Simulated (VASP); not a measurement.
Computed with revPBE GGA, VASP's PBE PAW potentials (set 64) (plane waves; VASP).

VASP ran on this input.

INCAR:
```
! general
SYSTEM   =  Cu
PREC     =  Accurate
ENCUT    =  520
LREAL    =  .False.
LASPH    =  .True.
ICHARG   =  11

! electronic loop
EDIFF    =  1E-7
NELM     =  100
ALGO     =  Normal
LMAXMIX  =  4

! smearing
ISMEAR   =  0
SIGMA    =  0.05

! functional
GGA      =  RE

! output
LWAVE    =  .False.
LCHARG   =  .False.
LORBIT   =  11
```

File KPOINTS:
```
k-points along high-symmetry lines
15
Line-mode
Reciprocal
  0.000000   0.000000   0.000000 ! GAMMA
  0.500000   0.000000   0.500000 ! X

  0.500000   0.000000   0.500000 ! X
  0.625000   0.250000   0.625000 ! U

  0.375000   0.375000   0.750000 ! K
  0.000000   0.000000   0.000000 ! GAMMA

  0.000000   0.000000   0.000000 ! GAMMA
  0.500000   0.500000   0.500000 ! L

  0.500000   0.500000   0.500000 ! L
  0.500000   0.250000   0.750000 ! W

  0.500000   0.250000   0.750000 ! W
  0.500000   0.000000   0.500000 ! X
```

**POSCAR**
```
Cu
1
    0.0000000000     1.8317574316     1.8317574316
    1.8317574316     0.0000000000     1.8317574316
    1.8317574316     1.8317574316    -0.0000000000
Cu
1
Direct
  0.0000000000   0.0000000000   0.0000000000
```

POTCAR, in this order: Cu (PBE.64 set). Program: vasp_std. Read from the step before: CHGCAR.

The run wrote:

### OSZICAR
```
       N       E                     dE             d eps       ncg     rms          rms(c)
DAV:   1     0.375473996488E+02    0.37547E+02   -0.57826E+03  1660   0.210E+03
DAV:   2    -0.341986098956E+01   -0.40967E+02   -0.38481E+02  1621   0.198E+02
DAV:   3    -0.384284945340E+01   -0.42299E+00   -0.42239E+00  1988   0.287E+01
DAV:   4    -0.384561840783E+01   -0.27690E-02   -0.27688E-02  2035   0.207E+00
DAV:   5    -0.384565065346E+01   -0.32246E-04   -0.32245E-04  1982   0.176E-01
DAV:   6    -0.384565138609E+01   -0.73263E-06   -0.73287E-06  2087   0.264E-02
DAV:   7    -0.384565140152E+01   -0.15432E-07   -0.14092E-07  1848   0.281E-03
   1 F= -.38456514E+01 E0= -.38456198E+01  d E =-.631281E-04
```

### OUTCAR
```
 val. band max:        8.2020350143   @ k =   0.5000   0.4107   0.5893

 cond. band min:       8.3535470528   @ k =   0.4643   0.0000   0.4643



 k-point     1 :       0.0000    0.0000    0.0000
  band No.  band energies     occupation
      1      -1.8303      2.00000
      2       4.3086      2.00000
      3       4.3086      2.00000
      4       4.3086      2.00000
      5       5.0784      2.00000
      6       5.0784      2.00000
      7      29.4440      0.00000
      8      31.8529      0.00000
      9      31.8529      0.00000

 k-point     2 :       0.0357    0.0000    0.0357
  band No.  band energies     occupation
      1      -1.7700      2.00000
      2       4.2913      2.00000
      3       4.3224      2.00000
      4       4.3224      2.00000
      5       5.0628      2.00000
      6       5.0848      2.00000
      7      29.2121      0.00000
      8      31.1560      0.00000
      9      31.1832      0.00000

 k-point     3 :       0.0714    0.0000    0.0714
  band No.  band energies     occupation
      1      -1.5899      2.00000
      2       4.2404      2.00000
      3       4.3636      2.00000
      4       4.3636      2.00000
      5       5.0172      2.00000
      6       5.1034      2.00000
      7      28.6623      0.00000
      8      29.9122      0.00000
      9      29.9127      0.00000

 k-point     4 :       0.1071    0.0000    0.1071
  band No.  band energies     occupation
      1      -1.2929      2.00000
      2       4.1588      2.00000
      3       4.4315      2.00000
      4       4.4315      2.00000
      5       4.9458      2.00000
      6       5.1336      2.00000
      7      28.0056      0.00000
      8      28.6054      0.00000
      9      28.6054      0.00000

 k-point     5 :       0.1429    0.0000    0.1429
  band No.  band energies     occupation
      1      -0.8846      2.00000
      2       4.0513      2.00000
      3       4.5248      2.00000
      4       4.5248      2.00000
...
```

The density is held fixed in this step, so its total energy and stress have no physical meaning. Copper is a metal: the "val. band max" and "cond. band min" lines show no real gap. They are the highest filled and lowest empty levels among the k-points of the path, and filling the levels over a path alone doesn't give the true Fermi level, which needs a uniform mesh.

The compound is Cu in the fcc structure. It was relaxed first.
